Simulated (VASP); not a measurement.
Calculation: r2SCAN meta-GGA, VASP's PBE PAW potentials (set 64) (plane waves; VASP). Each cell was relaxed at this level, without spin-orbit coupling.

**Question.** Which of these comes out without a gap?
(A) BaO, Fm-3m (225)
(B) PbI2, P-3m1 (164)
(C) IrO2, P4_2/mnm (136)
(D) AgI, P6_3mc (186)

**Answer.** C, IrO2, P4_2/mnm (136). The others have gaps of 1.83 eV (AgI, P6_3mc (186)), 2.39 eV (BaO, Fm-3m (225)), 2.73 eV (PbI2, P-3m1 (164)).
